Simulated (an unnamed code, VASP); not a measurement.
# SnO2 (amorphous SnO2): VASP beside the unnamed code, part 2 of 2

One calculation is typed for both programs; each brings its own data sets. How far apart do they land? The cell is taken from a series of runs on this material, whose earlier steps may have relaxed, scaled, displaced or heated it; both programs get it as it stands.

VASP 6.6.1 and the unnamed code.

So far. Step 2 (VASP: single point, PBE): The run ends at a pressure of 3.69 GPa, with forces up to 2.9 eV/Å.

### Step 3. The unnamed code: single point, PBE

Level of this step: the unnamed code beside VASP: Kohn-Sham DFT, plane waves, PBE (unnamed code).

The unnamed code runs on its default PAW (the set named soft_2) files.

The same cell, functional and mesh now go to the unnamed code, which takes its cutoff from its data sets.

Contents of input.yaml:

```yaml
crystal:
  lattice:
    - [9.85089, 0.0, 0.0]
    - [0.0, 9.85089, 0.0]
    - [0.0, 0.0, 9.85089]
  atoms:
    - { symbol: Sn, position: [0.72869, 0.67626, 0.34146] }
    - { symbol: Sn, position: [0.04408, 0.21771, 0.43104] }
    - { symbol: Sn, position: [0.51117, 0.19579, 0.09081] }
    - { symbol: Sn, position: [0.75895, 0.46583, 0.57625] }
    - { symbol: Sn, position: [0.23124, 0.6864, 0.36946] }
    - { symbol: Sn, position: [0.47506, 0.71428, 0.5933] }
    - { symbol: Sn, position: [0.98672, 0.20937, 0.95438] }
    - { symbol: Sn, position: [0.19978, 0.49769, 0.78149] }
    - { symbol: Sn, position: [0.2234, 0.04559, 0.18643] }
    - { symbol: Sn, position: [0.57731, 0.99619, 0.48323] }
    - { symbol: Sn, position: [0.81848, 0.0141, 0.23698] }
    - { symbol: Sn, position: [0.99693, 0.71843, 0.11908] }
    - { symbol: Sn, position: [0.82272, 0.53998, 0.94019] }
    - { symbol: Sn, position: [0.99058, 0.7013, 0.64709] }
    - { symbol: Sn, position: [0.25177, 0.81815, 0.89583] }
    - { symbol: Sn, position: [0.36685, 0.31503, 0.45543] }
    - { symbol: Sn, position: [0.49577, 0.86507, 0.14135] }
    - { symbol: Sn, position: [0.20528, 0.98992, 0.5805] }
    - { symbol: Sn, position: [0.46772, 0.55798, 0.06378] }
    - { symbol: Sn, position: [0.11729, 0.42483, 0.18606] }
    - { symbol: Sn, position: [0.80875, 0.92888, 0.88969] }
    - { symbol: Sn, position: [0.80582, 0.14271, 0.63527] }
    - { symbol: Sn, position: [0.51684, 0.39185, 0.78306] }
    - { symbol: Sn, position: [0.75139, 0.3721, 0.22826] }
    - { symbol: O, position: [0.8745, 0.54196, 0.74347] }
    - { symbol: O, position: [0.60481, 0.95242, 0.27924] }
    - { symbol: O, position: [0.37854, 0.01085, 0.03768] }
    - { symbol: O, position: [0.34711, 0.36234, 0.65146] }
    - { symbol: O, position: [0.66152, 0.93272, 0.03357] }
    - { symbol: O, position: [0.37677, 0.19126, 0.24104] }
    - { symbol: O, position: [0.85027, 0.743, 0.97614] }
    - { symbol: O, position: [0.70154, 0.17196, 0.17277] }
    - { symbol: O, position: [0.35107, 0.4535, 0.91848] }
    - { symbol: O, position: [0.88173, 0.85133, 0.71507] }
    - { symbol: O, position: [0.61674, 0.51707, 0.92945] }
    - { symbol: O, position: [0.40764, 0.90975, 0.56491] }
    - { symbol: O, position: [0.54286, 0.21334, 0.46386] }
    - { symbol: O, position: [0.08686, 0.32483, 0.81579] }
    - { symbol: O, position: [0.84268, 0.3532, 0.0119] }
    - { symbol: O, position: [0.8649, 0.81594, 0.25013] }
    - { symbol: O, position: [0.55582, 0.39187, 0.17025] }
    - { symbol: O, position: [0.64337, 0.01657, 0.68907] }
    - { symbol: O, position: [0.36451, 0.70771, 0.7613] }
    - { symbol: O, position: [0.03356, 0.04843, 0.29443] }
    - { symbol: O, position: [0.13452, 0.87736, 0.06171] }
    - { symbol: O, position: [0.87057, 0.62279, 0.49253] }
    - { symbol: O, position: [0.37953, 0.59345, 0.46473] }
    - { symbol: O, position: [0.50384, 0.22152, 0.89555] }
    - { symbol: O, position: [0.13589, 0.81202, 0.51277] }
    - { symbol: O, position: [0.24224, 0.13799, 0.45419] }
    - { symbol: O, position: [0.15556, 0.24048, 0.07891] }
    - { symbol: O, position: [0.69682, 0.312, 0.7119] }
    - { symbol: O, position: [0.89448, 0.03956, 0.04988] }
    - { symbol: O, position: [0.10745, 0.69346, 0.83461] }
    - { symbol: O, position: [0.31906, 0.87961, 0.30335] }
    - { symbol: O, position: [0.77453, 0.06891, 0.44333] }
    - { symbol: O, position: [0.86984, 0.11986, 0.82287] }
    - { symbol: O, position: [0.19526, 0.97892, 0.77989] }
    - { symbol: O, position: [0.95084, 0.32834, 0.27676] }
    - { symbol: O, position: [0.13064, 0.56038, 0.59647] }
    - { symbol: O, position: [0.30409, 0.52975, 0.19282] }
    - { symbol: O, position: [0.03882, 0.53644, 0.02789] }
    - { symbol: O, position: [0.67952, 0.46588, 0.38683] }
    - { symbol: O, position: [0.58368, 0.54222, 0.643] }
    - { symbol: O, position: [0.06371, 0.62881, 0.28729] }
    - { symbol: O, position: [0.55134, 0.67635, 0.20698] }
    - { symbol: O, position: [0.02116, 0.0859, 0.59905] }
    - { symbol: O, position: [0.81016, 0.56602, 0.17494] }
    - { symbol: O, position: [0.64401, 0.78786, 0.49341] }
    - { symbol: O, position: [0.88231, 0.306, 0.5295] }
    - { symbol: O, position: [0.37085, 0.7403, 0.03533] }
    - { symbol: O, position: [0.18016, 0.38153, 0.38905] }
kpoints:
  mp_grid: { grid: [1, 1, 1] }
hamiltonian:
  xc: pbe
scf:
  occupations: { method: fixed }
output:
  forces: true
  stress: true
  populations: true
  dos:
    method: { smearing: { sigma: 0.08 } }
    de: 0.1
    projected: { site_lists: { O: [O], Sn: [Sn] } }
  eigenvalues: true
  write_density: true
  write_potential: true
  volumetric_format: npy
  elf: true
```

On the command line:

```
$ dft run input.yaml --threads 4 --pin off --max-ram 8192MiB --backend cpu --events-out ev --progress --plain --runs-dir out
```

Numbers of over 12 decimals in the logs are rounded to 6 here.

Output:

```text
Engine: dft, aarch64-unknown-linux-gnu
Pseudopotentials: kind: paw
Pseudopotential: Sn, paw, valence charge 14, recommended cutoff 420 eV (normal), Sn.paw
Pseudopotential: O, paw, valence charge 6, recommended cutoff 420 eV (normal), O.paw
Functional definition: PBE
  parameter kappa = 0.804
  parameter beta = 0.066725
  exchange = pbe_x(kappa = kappa, mu = beta*pi^2/3)
  correlation = pbe_c(beta = beta)
Crystal: 72 atoms, lattice volume = 955.931 Å³
Basis set: ecut = 420 eV, 18805 PW (Γ), exchange–correlation on 144×144×144 points (8 copies of the dense FFT grid, shifted against one another)
Bands: 384, of which v1, the nominal top of the filled ones, is band 312 counted from 1 (311 counted from 0)
Symmetry: 1 space group operations
Space group: P1 (ITA 1), of the structure as read, at distance tolerance 9.9e-5 Å
k-points: 1
Non-local potential: Sn, projectors of the file, l = 0: 2, l = 1: 2, l = 2: 2, l = 3: 2
Non-local potential: O, projectors of the file, l = 0: 2, l = 1: 2, l = 2: 1
PAW form: soft (Blöchl's): semilocal exchange-correlation on the pseudo side does not see the compensation charge
PAW one-centre angular grid: Sn, 590 points (default); XC on 64 Gauss nodes
PAW one-centre angular grid: O, 110 points (default); XC on 64 Gauss nodes
Initial density: superposition of atomic densities (neutral atoms: chi_scale 0, normalization atom), corrected by the library's trained network
Initial wavefunctions: pseudopotential atomic-orbital guess
Functional: x = pbe(κ = 0.804, μ = 0.219515), c = pbe(β = 0.066725)
SCF iter   1: F=—  HF=-171794.027017 eV  |F-HF|=—  |Δ(HF+E_count)|=         —  Δρ=5.15e-3  dr2=2.20e-1  ethr=1.77e-3  ⟨swp⟩=5.0  Hψ=1264  notcnv=0  defer=69
preconditioner: auto → Resta (q_TF=auto, 2.541 Å⁻¹)  ε∞=3.6  [insulator: Δε(μ)=0.395 eV  Ē_g=18.540 eV  n_scr=250 (ndim 8)  ℏωp=30.0 eV  f_vac=0.080  ε∞_Penn≈3.6]
SCF iter   2: F=—  HF=-171794.039647 eV  |F-HF|=—  |Δ(HF+E_count)|=   1.26e-2  Δρ=3.81e-3  dr2=1.31e-1  ethr=3.53e-5  ⟨swp⟩=2.0  Hψ=636  notcnv=0  defer=70
SCF iter   3: F=—  HF=-171794.024527 eV  |F-HF|=—  |Δ(HF+E_count)|=   1.51e-2  Δρ=1.65e-3  dr2=2.03e-2  ethr=2.09e-5  ⟨swp⟩=2.0  Hψ=489  notcnv=0  defer=70
SCF iter   4: F=—  HF=-171794.024776 eV  |F-HF|=—  |Δ(HF+E_count)|=   2.49e-4  Δρ=7.04e-4  dr2=5.28e-3  ethr=3.26e-6  ⟨swp⟩=2.0  Hψ=469  notcnv=0  defer=70
SCF iter   5: F=—  HF=-171794.024722 eV  |F-HF|=—  |Δ(HF+E_count)|=   5.36e-5  Δρ=3.12e-4  dr2=1.12e-3  ethr=8.47e-7  ⟨swp⟩=2.0  Hψ=489  notcnv=0  defer=70
SCF iter   6: F=—  HF=-171794.024786 eV  |F-HF|=—  |Δ(HF+E_count)|=   6.41e-5  Δρ=1.56e-4  dr2=2.55e-4  ethr=1.80e-7  ⟨swp⟩=2.0  Hψ=466  notcnv=0  defer=65
SCF iter   7: F=—  HF=-171794.024828 eV  |F-HF|=—  |Δ(HF+E_count)|=   4.14e-5  Δρ=7.36e-5  dr2=5.77e-5  ethr=4.09e-8  ⟨swp⟩=2.0  Hψ=466  notcnv=0  defer=65
SCF iter   8: F=—  HF=-171794.025972 eV  |F-HF|=—  |Δ(HF+E_count)|=   1.14e-3  Δρ=2.96e-5  dr2=9.42e-6  ethr=9.25e-9  ⟨swp⟩=2.0  Hψ=514  notcnv=0  defer=65
SCF iter   9: F=—  HF=-171794.025980 eV  |F-HF|=—  |Δ(HF+E_count)|=   7.86e-6  Δρ=1.59e-5  dr2=2.71e-6  ethr=1.51e-9  ⟨swp⟩=2.0  Hψ=470  notcnv=0  defer=65
SCF iter  10: F=—  HF=-171794.025982 eV  |F-HF|=—  |Δ(HF+E_count)|=   1.95e-6  Δρ=8.89e-6  dr2=8.01e-7  ethr=4.34e-10  ⟨swp⟩=2.0  Hψ=488  notcnv=0  defer=65
SCF iter  11: F=—  HF=-171794.025982 eV  |F-HF|=—  |Δ(HF+E_count)|=   4.23e-7  Δρ=4.55e-6  dr2=2.21e-7  ethr=1.28e-10  ⟨swp⟩=2.0  Hψ=488  notcnv=0  defer=65
SCF iter  12: F=-171794.025982 eV  HF=-171794.025982 eV  |F-HF|=1.64e-8  |Δ(HF+E_count)|=   8.41e-8  Δρ=2.17e-6  dr2=4.29e-8  ethr=1.60e-11  ⟨swp⟩=19.0  Hψ=3228  notcnv=0
SCF 1 converged in 12 iterations: F = -171794.025982 eV  dr2 = 4.29e-8
  greatest PAW one-centre occupation: 0.996 electrons in one spin orbital (limit 2), on the Sn atom at site 16 (counted from 0), in its partial waves of l = 2
SCF converged after 12 iterations
Free energy (F): -171794.025982 eV
Harris-Foulkes:  -171794.025982 eV  (|F-HF|=1.64e-8)
Internal energy: -171794.025982 eV  (E = F + TS)
E sigma→0 (E₀):  -171794.025982 eV
Fermi energy:    8.144883 eV
--- Per-component energies (eV) ---
  E_band       = -2339.933997
  E_kinetic    = 12931.753265
  E_local      = -41317.812160  (includes V_loc(G=0)·N_el)
  E_nonlocal   = 1604.056365
  E_hartree    = 20908.561634
  E_xc         = -12646.351493
  E_vxc        = -6746.647441  (∫ρ·V_xc dr)
  E_paw        = -107110.902839  (= ΣΔE_a)
  E_vpaw       = -10628.512168  (= ΣTr[D̂ρ^β])
  E_aug_tail   = 0.116471  (compensation charges beyond the density's cutoff)
  E_ewald      = -46163.447226
  E_smearing   = -0.000000  (= −TS)
  E_closure    = 0.000000  (closes the sum)
  Σ components = -171794.025982   (vs F -171794.025982, Δ=0.00e0)
--- Forces (eV/Å), atoms counted from 1 ---
  atom   1  Sn     0.45713544    -0.14018451    -1.39607767
  atom   2  Sn    -0.62383886    -0.18571887     0.61653681
[...]
atom  15  Sn    -0.03088041     2.44588142    -1.59462243
  atom  16  Sn     0.51608897    -0.84036686    -1.08864382
  atom  17  Sn    -0.87826828     0.14218397    -0.65287275
  atom  18  Sn    -0.12605574    -1.29775197     1.68658618
  atom  19  Sn    -1.35125093    -1.82038649     1.11058555
  atom  20  Sn     1.31471976     0.30700877     0.10963451
  atom  21  Sn    -1.08466760     0.06018047    -0.37263885
  atom  22  Sn    -0.13565878    -0.18010672     0.05135424
  atom  23  Sn    -0.32484645    -1.29833099     0.24089895
  atom  24  Sn     1.04366097    -1.25885841    -2.15221795
  atom  25  O     -0.24142396     0.18094820     0.22348902
  atom  26  O      0.54051836     0.51602166     1.64810949
  atom  27  O      0.10761222     0.18667091     0.96647766
  atom  28  O      0.35973688     0.49092140     1.20706334
  atom  29  O     -0.51900453    -0.12276972    -0.80978189
  atom  30  O     -1.00662162    -0.38135963     0.19909103
  atom  31  O      0.29011905    -0.51145968    -0.16049457
  atom  32  O      0.23623266     1.41356398     0.69009204
  atom  33  O      0.27245765     0.49615394    -0.69791836
  atom  34  O     -0.61479316     0.87147850     0.11024863
  atom  35  O      0.34226130     0.63172973    -0.72030148
  atom  36  O     -0.14315563     0.45309462    -0.17521940
[...]
atom  65  O     -0.25875042    -0.86886995    -0.16608875
  atom  66  O      1.31467086     0.96746797     1.11630829
  atom  67  O     -0.34385169     1.03004724    -1.47760487
  atom  68  O     -0.03973331     0.18130731    -0.17186114
  atom  69  O     -0.63634986    -0.26464028     0.18339970
  atom  70  O      0.39934463    -0.08439073     0.25334989
  atom  71  O      0.85184143    -0.55318106    -0.18427224
  atom  72  O      0.02024878    -0.51327527    -0.20064291
  max |Σ_I F_I| component: 4.74e-5 eV/Å
--- Stress (GPa, compression-positive) ---
        2.438833      -0.277647       2.287588
       -0.277647       2.830668      -0.594084
        2.287587      -0.594085       4.777525
  P = ⅓ Tr σ = 3.3490 GPa (33.490 kbar)
--- Band table (eV) ---
  k-point 0: bands = [... 308 lower, 8.0613, 8.0841, 8.1285, 8.1449, 8.5843, 10.7066, 10.8382, 11.2326, ... 68 higher]
--- Löwdin populations: 72 sites ---
  site symbol       q [e]
     0     Sn     12.3162
     1     Sn     12.3304
     2     Sn     12.3186
     3     Sn     12.2716
     4     Sn     12.3321
     5     Sn     12.2906
     6     Sn     12.2967
     7     Sn     12.3723
     8     Sn     12.4246
     9     Sn     12.3296
    10     Sn     12.2919
    11     Sn     12.3155
    12     Sn     12.2832
    13     Sn     12.2950
    14     Sn     12.2843
    15     Sn     12.3278
    16     Sn     12.3269
    17     Sn     12.2575
    18     Sn     12.2730
    19     Sn     12.3521
    20     Sn     12.2901
    21     Sn     12.2726
    22     Sn     12.3049
    23     Sn     12.2791
[...]
64      O      6.7461
    65      O      6.7939
    66      O      6.7771
    67      O      6.8118
    68      O      6.7626
    69      O      6.7905
    70      O      6.7881
    71      O      6.7332
  spilling = 0.005166 (of n_electrons = 624.000000)
```

Wall time 23 s (4 threads of Arm Neoverse V1, shared host); peak memory 1.3 GiB.

In the SCF lines HF is the Harris–Foulkes energy and dr2 the Hartree energy of the density residual, in eV; the loop may stop once dr2 is under the threshold and the program's other checks hold. Hψ counts applications of the Hamiltonian.

### Step 4. Comparison

Known differences besides the potentials themselves: fixed occupations in the unnamed code, narrow Gaussian smearing in VASP; the cutoff is 420 eV in the unnamed code and 600 eV in VASP (PREC = Accurate, projectors in real space). Total energies have different zeros and are not compared.

Compared:

| quantity | unnamed code | VASP | difference |
| --- | --- | --- | --- |
| pressure (GPa) | 3.35 | 3.69 | -0.34 |
| gap on the k mesh (eV) | 0.439 | 0.421 | +0.018 |

Forces on 10 of the 72 atoms, those with the largest forces and the largest differences (eV/Å; atoms numbered as in POSCAR):

| atom | unnamed code x, y, z | VASP x, y, z |
| --- | --- | --- |
| Sn4 | 1.678, -0.788, 1.480 | 1.702, -0.804, 1.489 |
| Sn15 | -0.031, 2.446, -1.595 | -0.011, 2.484, -1.577 |
| Sn16 | 0.516, -0.840, -1.089 | 0.524, -0.795, -1.146 |
| Sn18 | -0.126, -1.298, 1.687 | -0.099, -1.291, 1.665 |
| Sn19 | -1.351, -1.820, 1.111 | -1.345, -1.860, 1.114 |
| Sn24 | 1.044, -1.259, -2.152 | 1.059, -1.293, -2.183 |
| O42 | 0.897, 0.230, -0.753 | 0.868, 0.186, -0.692 |
| O60 | 0.040, -0.491, 0.661 | 0.068, -0.504, 0.585 |
| O63 | -0.641, 1.135, 1.462 | -0.669, 1.132, 1.480 |
| O66 | 1.315, 0.967, 1.116 | 1.339, 0.966, 1.151 |

The forces differ by 22 meV/Å r.m.s., which is 3.0 % of the r.m.s. force of 0.750 eV/Å (both taken over all components). A gap on the mesh is an upper bound, since the band edges may lie between its points.

### Step 5. Outcome

* r.m.s. force difference (single point, PBE): 3.0 % of the r.m.s. force

In words: The r.m.s. force difference is 3.0 % of the r.m.s. force (single point, PBE), at about the 3 % picked in this series as the mark of a large difference. How closely two codes agree says nothing of how well the functional describes the real material.

[Lines on the potential files, build, host, timing and source positions are cut from VASP's logs without a mark.]

[Logs are printed without paths, hosts, clocks, repeated set-up lines and the standing remarks that a program may print on its own settings, such as how far it seeks lower states.]

[Hosts, paths, dates, database ids (printed as entryN), source tags and the programs' standing remarks are cut or masked in the printed files.]

[VASP runs that did not converge can be left out without a line of their own.]
